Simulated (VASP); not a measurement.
# Li3Os (Pm-3m) in VASP: single point with LDA

Aim: the single point of Li3Os with LDA.

All numbers are computed with VASP 6.6.1; they aren't measurements. Logs are shortened: lines on timing, memory, paths and dates and some standing lists are left out, and cuts for length are marked.

## 1. The structure

The structure is cubic, space group Pm-3m (No. 221). Conventional cell: a = 4.199 Å, b = 4.199 Å, c = 4.199 Å, α = 90.00°, β = 90.00°, γ = 90.00°. Os (site symmetry m-3m) is surrounded by 12 Li at 2.97 Å. Around Li (site symmetry 4/mmm) lie 4 Os at 2.97 Å and 8 Li at 2.97 Å.

The cell was built by a generator and needn't be a form met in nature.

## 2. Single point, LDA

Contents of INCAR:

```
SYSTEM = Li3Os
PREC = Accurate
ENCUT = 520
EDIFF = 1E-6
ISMEAR = 0
SIGMA = 0.1
LREAL = .FALSE.
LASPH = .TRUE.
NELM = 80
ALGO = Fast
ISIF = 2
LWAVE = .FALSE.
LCHARG = .FALSE.
GGA = CA
NBANDS = 16
```

Contents of KPOINTS:

```
Automatic mesh
0
G
  4 4 4
  0 0 0
```

Contents of POSCAR:

```
Li3Os
1.0
    4.1986390100      0.0000000000      0.0000000000
    0.0000000000      4.1986390100      0.0000000000
    0.0000000000      0.0000000000      4.1986390100
Os Li
1 3
Direct
    0.0000000000      0.0000000000      0.0000000000
    0.0000000000      0.5000000000      0.5000000000
    0.5000000000      0.0000000000      0.5000000000
    0.5000000000      0.5000000000      0.0000000000
```

Potentials or basis: VASP PAW LDA potentials, release 64 (Os, Li_sv).

Started as:

```console
> cat potpaw_LDA.64/Os/POTCAR potpaw_LDA.64/Li_sv/POTCAR > POTCAR
> mpirun -np 1 vasp_std > vasp.out
```

OUTCAR:

```text
SYSTEM = Li3Os
   PREC = Accurate
   ENCUT = 520
   EDIFF = 1E-6
   ISMEAR = 0
   LREAL = .FALSE.
   LASPH = .TRUE.
   NELM = 80
   ISIF = 2
   GGA = CA

 ion  position               nearest neighbor table
   1  0.000  0.000  0.000-   2 2.97   3 2.97   4 2.97   2 2.97   3 2.97   2 2.97   4 2.97   2 2.97
                             3 2.97   4 2.97   3 2.97   4 2.97
   2  0.000  0.500  0.500-   1 2.97   1 2.97   1 2.97   1 2.97
   3  0.500  0.000  0.500-   1 2.97   1 2.97   1 2.97   1 2.97
   4  0.500  0.500  0.000-   1 2.97   1 2.97   1 2.97   1 2.97

  LATTYP: Found a simple cubic cell.
 ALAT       =     4.1986390100

  Lattice vectors:

 A1 = (   4.1986390100,   0.0000000000,   0.0000000000)
 A2 = (   0.0000000000,   4.1986390100,   0.0000000000)
 A3 = (   0.0000000000,   0.0000000000,   4.1986390100)

Analysis of symmetry for initial positions (statically):
=====================================================================
 Subroutine PRICEL returns:
 Original cell was already a primitive cell.

 Routine SETGRP: Setting up the symmetry group for a
 simple cubic supercell.

 Subroutine GETGRP returns: Found 48 space group operations
 (whereof 48 operations were pure point group operations)
 out of a pool of 48 trial point group operations.

The static configuration has the point symmetry O_h .

Analysis of symmetry for dynamics (positions and initial velocities):
=====================================================================
 Subroutine PRICEL returns:
 Original cell was already a primitive cell.

 Routine SETGRP: Setting up the symmetry group for a
 simple cubic supercell.

 Subroutine GETGRP returns: Found 48 space group operations
 (whereof 48 operations were pure point group operations)
 out of a pool of 48 trial point group operations.

The dynamic configuration has the point symmetry O_h .

 Subroutine INISYM returns: Found 48 space group operations
 (whereof 48 operations are pure point group operations),
 and found     1 'primitive' translations

----------------------------------------------------------------------------------------

                                     Primitive cell

  volume of cell :      74.0160

  direct lattice vectors                    reciprocal lattice vectors
     4.198639010  0.000000000  0.000000000     0.238172417  0.000000000  0.000000000
     0.000000000  4.198639010  0.000000000     0.000000000  0.238172417  0.000000000
     0.000000000  0.000000000  4.198639010     0.000000000  0.000000000  0.238172417

  length of vectors
[... 76 lines left out ...]
   NFREE  =      0    steps in history (QN), initial steepest desc. (CG)
   ISIF   =      2    stress and relaxation
   ISYM   =      2    0-nonsym 1-usesym 2-fastsym
   POTIM  = 0.5000    time-step for ionic-motion
   TEBEG  =    0.0;   TEEND  =   0.0 temperature during run
   PSTRESS=    0.0 pullay stress
   NELECT =      17.0000    total number of electrons
   NUPDOWN=      -1.0000    fix difference up-down
   EMIN   =  10.00;   EMAX   =-10.00  energy-range for DOS
   EFERMI =   0.00;   METHOD = LEGACY
   ISMEAR =     0;   SIGMA  =   0.10  broadening in eV -4-tet -1-fermi 0-gaus
   EFERMI_NEDOS =   21; number of points for ismear=-14 and -15
   IALGO  =     68    algorithm
   IMIX   =      4    mixing-type and parameters
     AMIX     =   0.40;   BMIX     =  1.00
     AMIX_MAG =   1.60;   BMIX_MAG =  1.00
  volume/ion in A,a.u.               =      18.50       124.87
  Fermi-wavevector in a.u.,A,eV,Ry     =   1.002573  1.894588 13.675927  1.005152
  Thomas-Fermi vector in A             =   2.135069
   LORBIT       =      0    0 simple, 1 ext, 2 COOP (PROOUT), +10 PAW based schemes
   GGA     = CA    functional components
   LHFCALC =     F    Hartree Fock is set to
   AEXX    =    0.0000 exact exchange contribution
   IVDW    =     0    specifies the selected vdW correction
   LEPSILON=     F    determine dielectric tensor
   LRPA    =     F    only Hartree local field effects (RPA)
 non-spin polarized calculation
 RMM-DIIS sequential band-by-band and
 Gauss-broadening in eV      SIGMA  =   0.10
  energy-cutoff  :      520.00
  volume of cell :       74.02
 maximum number of plane-waves:      2012
 NGX is ok and might be reduce to    32
   NGX = 15   NGY = 15   NGZ = 15

 number of electron      16.9999972 magnetization

 Free energy of the ion-electron system (eV)
  ---------------------------------------------------
  ext. energy  EPLUGINS =         0.00000000
  ---------------------------------------------------
  free energy    TOTEN  =       -15.19786721 eV

  energy without entropy =      -15.17986060  energy(sigma->0) =      -15.18886390

 E-fermi :   1.2798     XC(G=0):  -8.7567

 val. band max:        1.2412211018   @ k =   0.5000   0.0000   0.0000
 cond. band min:       1.3298569069   @ k =   0.5000   0.2500   0.2500
 fundamental gap:      0.0886358052
 Fermi energy:         1.2797549526

 k-point     1 :       0.0000    0.0000    0.0000
  band No.  band energies     occupation
      1     -43.3567      2.00000
      2     -43.3275      2.00000
      3     -43.3275      2.00000
      4      -3.1788      2.00000
      5       0.1229      2.00000
      6       0.1229      2.00000
[... 167 lines left out ...]
      3     -43.3370      2.00000
      4       0.2395      2.00000
      5       0.2395      2.00000
      6       0.2395      2.00000
[... 8 lines left out ...]
     15       7.6833      0.00000
     16       7.6833      0.00000

------------------------ aborting loop because EDIFF is reached ----------------------------------------

  FORCE on cell =-STRESS in cart. coord.  units (eV):
  Direction    XX          YY          ZZ          XY          YZ          ZX
  --------------------------------------------------------------------------------------
  -------------------------------------------------------------------------------------
  Total       -5.6817193     -5.6817193     -5.6817193      0.0000000      0.0000000      0.0000000
  in kB     -122.9885683   -122.9885683   -122.9885683      0.0000000      0.0000000      0.0000000
  external PRESSURE =    -122.9885683 kB  Pullay stress =       0.0000000 kB

 VOLUME and BASIS-vectors are now :
 -----------------------------------------------------------------------------
  energy-cutoff  :      520.00
  volume of cell :       74.02
      direct lattice vectors                 reciprocal lattice vectors
     4.198639010  0.000000000  0.000000000     0.238172417  0.000000000  0.000000000
     0.000000000  4.198639010  0.000000000     0.000000000  0.238172417  0.000000000
     0.000000000  0.000000000  4.198639010     0.000000000  0.000000000  0.238172417

 POSITION                                       TOTAL-FORCE (eV/Angst)
 -----------------------------------------------------------------------------------
      0.00000      0.00000      0.00000         0.000000      0.000000      0.000000
      0.00000      2.09932      2.09932         0.000000      0.000000      0.000000
      2.09932      0.00000      2.09932         0.000000      0.000000      0.000000
      2.09932      2.09932      0.00000         0.000000      0.000000      0.000000
 -----------------------------------------------------------------------------------
    total drift:                                0.000000     -0.000000     -0.000000

  FREE ENERGIE OF THE ION-ELECTRON SYSTEM (eV)
  ---------------------------------------------------
  free  energy   TOTEN  =       -15.1978672075 eV

  energy  without entropy=      -15.1798605995  energy(sigma->0) =      -15.18886390
```

stdout:

```text
POSCAR found type information on POSCAR OsLi
 POSCAR found :  2 types and       4 ions
 scaLAPACK will be used
 LDA part: xc-table for (Slater(with rela. corr.)+CA(PZ))
 , standard interpolation
 POSCAR, INCAR and KPOINTS ok, starting setup
 FFT: planning ... GRIDC
 FFT: planning ... GRID_SOFT
 FFT: planning ... GRID
 WAVECAR not read
 entering main loop
WARNING in EDDRMM: call to ZHEGV failed, returncode =   8  4     10
```

Run time: 7 s. Hardware: 1 thread of Intel Xeon Platinum 8559C (Emerald Rapids), shared host; peak memory 0.15 GiB.

What came out:

| Property | Result |
| --- | --- |
| Free energy | -15.1979 eV |
| Band gap on the k mesh | none (metal or under the smearing width) |

Levels at points of the mesh, in eV from the Fermi level:
```tsv
k point	band 6	band 7	band 8	band 9	band 10	band 11	band 12	band 13
(0.00, 0.00, 0.00)	-1.16	-0.09	-0.09	-0.09	2.32	2.32	2.32	4.57
(0.50, 0.00, 0.00)	-1.23	-0.76	-0.76	-0.04	0.13	4.69	4.69	5.55
(0.50, 0.50, 0.00)	-0.58	-0.58	0.15	0.15	0.17	0.22	2.16	6.28
(0.50, 0.50, 0.50)	-1.04	0.21	0.21	0.50	0.57	0.66	0.66	0.66
```

Caveat: the k mesh is coarse (spacing up to 0.37 Å⁻¹), so the values aren't converged; the cutoff is under 1.25 times the usual one of these potentials, so pressure, stress and relaxed cells hold a basis-set (Pulay) error.
